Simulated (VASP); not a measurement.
Level of theory: exact exchange on PBE orbitals, VASP's PBE PAW potentials (set 64) (plane waves; VASP 6.6.1).

VASP input:

### INCAR
```
SYSTEM = LiF
PREC = Normal; ENCUT = 500; LREAL = F
LASPH = T; ISYM = 3
EDIFF = 1E-8; NELM = 1; ALGO = Eigenval
ISMEAR = 0; SIGMA = 0.01
GGA = PE; AGGAC = 0.0; ALDAC = 0.0
LHFCALC = T; AEXX = 1.0; PRECFOCK = Normal
LWAVE = F; LCHARG = F
```

**POSCAR**
```
LiF
1.0
  0.0000000000   1.9877670000   1.9877670000
  1.9877670000   0.0000000000   1.9877670000
  1.9877670000   1.9877670000   0.0000000000
Li F
1 1
Cartesian
  0.0000000000   0.0000000000   0.0000000000
  1.9877670000   1.9877670000   1.9877670000
```

### KPOINTS
```
Automatic mesh
0
Gamma
4 4 4
0 0 0
```

POTCAR, in this order: Li_sv_GW F_GW_new (PBE.64 set). Program: vasp_std. Read from the step before: WAVECAR.

The run wrote:

**OUTCAR**
```
 ion  position               nearest neighbor table
   1  0.000  0.000  0.000-   2 1.99   2 1.99   2 1.99   2 1.99   2 1.99   2 1.99
   2  0.500  0.500  0.500-   1 1.99   1 1.99   1 1.99   1 1.99   1 1.99   1 1.99
  LATTYP: Found a face centered cubic cell.
 ALAT       =     3.9755340000
 Subroutine PRICEL returns:
 Original cell was already a primitive cell.
 Subroutine GETGRP returns: Found 48 space group operations
The static configuration has the point symmetry O_h .
The dynamic configuration has the point symmetry O_h .
 Subroutine INISYM returns: Found 48 space group operations
 Subroutine IBZKPT returns following result:
 Found      8 irreducible k-points:

 Following reciprocal coordinates:
            Coordinates               Weight
  0.000000  0.000000  0.000000      1.000000
  0.250000  0.000000  0.000000      8.000000
  0.500000  0.000000  0.000000      4.000000
  0.250000  0.250000  0.000000      6.000000
  0.500000  0.250000  0.000000     24.000000
 -0.250000  0.250000  0.000000     12.000000
  0.500000  0.500000  0.000000      3.000000
 -0.250000  0.500000  0.250000      6.000000
 Subroutine IBZKPT_HF returns following result:
   k-points           NKPTS =      8   k-points in BZ     NKDIM =     64   number of bands    NBANDS=      9
   number of dos      NEDOS =    301   number of ions     NIONS =      2
   total plane-waves  NPLWV =   4096
   dimension x,y,z NGX =    16 NGY =   16 NGZ =   16
   dimension x,y,z NGXF=    32 NGYF=   32 NGZF=   32
   ions per type =               1   1
   PREC   = normal    normal or accurate (medium, high low for compatibility)
   ISTART =      1    job   : 0-new  1-cont  2-samecut
   ICHARG =      0    charge: 1-file 2-atom 10-const
   ISPIN  =      1    spin polarized calculation?
   LNONCOLLINEAR =      F non collinear calculations
   LSORBIT =      F    spin-orbit coupling
   INIWAV =      1    electr: 0-lowe 1-rand  2-diag
   ENCUT  =  500.0 eV  36.75 Ry    6.06 a.u.   5.13  5.13  5.13*2*pi/ulx,y,z
   NELM   =      1;   NELMIN=  2; NELMDL=  0     # of ELM steps
...
```

File OSZICAR:
```
       N       E                     dE             d eps       ncg     rms          rms(c)
EIG:   1    -0.197578336321E+02   -0.19758E+02    0.00000E+00     0   0.000E+00
   1 F= -.19757834E+02 E0= -.19757834E+02  d E =-.163946-159
```

**OUTCAR**
```
------------------------ aborting loop because EDIFF is reached ----------------------------------------
  volume of cell :       15.71
      direct lattice vectors                 reciprocal lattice vectors
     0.000000000  1.987767000  1.987767000    -0.251538535  0.251538535  0.251538535
     1.987767000  0.000000000  1.987767000     0.251538535 -0.251538535  0.251538535
     1.987767000  1.987767000  0.000000000     0.251538535  0.251538535 -0.251538535
  FREE ENERGIE OF THE ION-ELECTRON SYSTEM (eV)
  ---------------------------------------------------
  free  energy   TOTEN  =       -19.7578336321 eV

  energy  without entropy=      -19.7578336321  energy(sigma->0) =      -19.75783363

  exchange ACFDT corr.  =         0.00000000  see jH, gK, PRB 81, 115126
```
(Selected blocks of OUTCAR.)

The energy is the Hartree–Fock expression evaluated once on PBE orbitals; it holds no correlation energy.

The compound is LiF in the rock salt structure. This cell is one point of a volume scan, at 0.96 of the reference volume. The k-mesh is coarse (spacing up to 0.68 per Å, 2π included), so the numbers may not be converged in it.
